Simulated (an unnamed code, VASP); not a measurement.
**AlCl in VASP and in the unnamed code**

```
Al Cl
1.0
     0.00000    2.84863    2.84863
     2.84863    0.00000    2.84863
     2.84863    2.84863    0.00000
Al Cl
1 1
Direct
  0.50000 0.50000 0.50000
  0.00000 0.00000 0.00000
```

The cell was built by a generator and needn't be a form met in nature.

Alike in both runs: task relaxation of cell and atoms; functional PBE; k mesh 8 × 8 × 8; occupations fermi-dirac, width 0.05 eV; no spin polarisation.

```csv
,VASP,unnamed code
version,VASP 6.6.1,unnamed code
potentials or method,"VASP PAW PBE potentials, release 64 (Al, Cl)",unnamed-code PAW
plane-wave cutoff (eV),600,420
valence electrons in the cell,10,10
```

|  | VASP | unnamed code | unnamed code less VASP |
| --- | --- | --- | --- |
| gap on the k mesh at the Fermi level, each at its own relaxed structure (eV) | 0.62 | 0.61 | -0.013 |
| relaxed volume (Å³/atom) | 28.29 | 28.23 | -0.054 |
| relaxed cell length with the largest relative difference (Å) | 4.309 | 4.306 | -0.0027 |
| energy change over the relaxation (meV/atom) | -79 | -79 | -0.1 |

Caveats: the volume moved by over 15 %; the plane-wave basis is chosen anew once the cell has moved, so the energies of steps on either side of that aren't comparable (unnamed code). As with any semilocal functional, this PBE gap is likely too small. A k mesh can miss the band edges.

How long it took:

- unnamed code: 3.3 s of wall time on 2 threads of an Arm Neoverse V1, started by `dft run input.yaml --threads 2 --pin off --max-ram 5632MiB --backend cpu --events-out ev --progress --plain --runs-dir out`.

Each time is that of a single run on a host shared with other jobs, which can slow it. The unnamed code's time covers its whole relaxation, of 5 steps. The unnamed code was a development build.
